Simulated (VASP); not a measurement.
Calculation: RPBE GGA, VASP's PBE PAW potentials (set 64) (plane waves; VASP).

VASP input:

### INCAR
```
! general
SYSTEM =Sn
PREC   =Accurate
ENCUT  =520
LREAL  =.FALSE.
LASPH  =.TRUE.

! electronic loop
EDIFF  =1E-7
NELM   =100
ALGO   =Normal
LMAXMIX=4

! smearing
ISMEAR =1
SIGMA  =0.1

! functional
GGA    =RP

! ions
ISIF   =2

! output
LWAVE  =.FALSE.
LCHARG =.FALSE.
```

**POSCAR**
```
Sn
1.0
  0.0000000000   3.4305477368   3.4305477368
  3.4305477368   0.0000000000   3.4305477368
  3.4305477368   3.4305477368   0.0000000000
Sn
2
Direct
  0.0000000000   0.0000000000   0.0000000000
  0.2500000000   0.2500000000   0.2500000000
```

### KPOINTS
```
Automatic mesh
0
Gamma
9 9 9
```

POTCAR, in this order: Sn_d (PBE.64 set). Program: vasp_std.

The resulting files:

OSZICAR:
```
       N       E                     dE             d eps       ncg     rms          rms(c)
DAV:   1     0.204489995225E+03    0.20449E+03   -0.14814E+04  1260   0.207E+03
DAV:   2     0.127555752179E+02   -0.19173E+03   -0.18980E+03  1268   0.432E+02
DAV:   3    -0.635116175979E+01   -0.19107E+02   -0.19023E+02  1396   0.146E+02
DAV:   4    -0.697458277184E+01   -0.62342E+00   -0.62218E+00  1432   0.283E+01
DAV:   5    -0.699958019387E+01   -0.24997E-01   -0.24997E-01  1708   0.531E+00    0.256E+00
DAV:   6    -0.700100412158E+01   -0.14239E-02   -0.20211E-02  1478   0.201E+00    0.155E+00
DAV:   7    -0.700690954536E+01   -0.59054E-02   -0.36059E-02  1306   0.228E+00    0.164E-01
DAV:   8    -0.700997889609E+01   -0.30694E-02   -0.63728E-03  1388   0.930E-01    0.559E-02
DAV:   9    -0.701103617708E+01   -0.10573E-02   -0.19245E-03  1294   0.251E-01    0.167E-02
DAV:  10    -0.701114906745E+01   -0.11289E-03   -0.22150E-04  1618   0.861E-02    0.893E-03
DAV:  11    -0.701117423968E+01   -0.25172E-04   -0.73400E-05  1272   0.510E-02    0.294E-03
DAV:  12    -0.701117444712E+01   -0.20744E-06   -0.10152E-06  1292   0.116E-02    0.610E-04
DAV:  13    -0.701117441371E+01    0.33405E-07   -0.29548E-07  1012   0.505E-03
   1 F= -.70111744E+01 E0= -.70108849E+01  d E =-.868445E-03
```

**OUTCAR**
```
------------------------ aborting loop because EDIFF is reached ----------------------------------------
  FORCE on cell =-STRESS in cart. coord.  units (eV):
  Direction    XX          YY          ZZ          XY          YZ          ZX
  --------------------------------------------------------------------------------------
  Total       -0.7943643     -0.7943643     -0.7943643      0.0000000      0.0000000      0.0000000
  in kB      -15.7619493    -15.7619493    -15.7619493      0.0000000      0.0000000      0.0000000
  external PRESSURE =     -15.7619493 kB  Pullay stress =       0.0000000 kB
  volume of cell :       80.75
      direct lattice vectors                 reciprocal lattice vectors
     0.000000000  3.430547737  3.430547737    -0.145749320  0.145749320  0.145749320
     3.430547737  0.000000000  3.430547737     0.145749320 -0.145749320  0.145749320
     3.430547737  3.430547737  0.000000000     0.145749320  0.145749320 -0.145749320
 POSITION                                       TOTAL-FORCE (eV/Angst)
 -----------------------------------------------------------------------------------
      0.00000      0.00000      0.00000        -0.000000     -0.000000     -0.000000
      1.71527      1.71527      1.71527         0.000000      0.000000      0.000000
 -----------------------------------------------------------------------------------
    total drift:                                0.000000      0.000000      0.000000
  FREE ENERGIE OF THE ION-ELECTRON SYSTEM (eV)
  ---------------------------------------------------
  free  energy   TOTEN  =        -7.0111744137 eV

  energy  without entropy=       -7.0103059687  energy(sigma->0) =       -7.01088493
```
(Selected blocks of OUTCAR.)

The compound is Sn in the diamond structure, grey tin, stable below 13 °C. This cell is one point of a volume scan, at 1.06 of the reference volume.
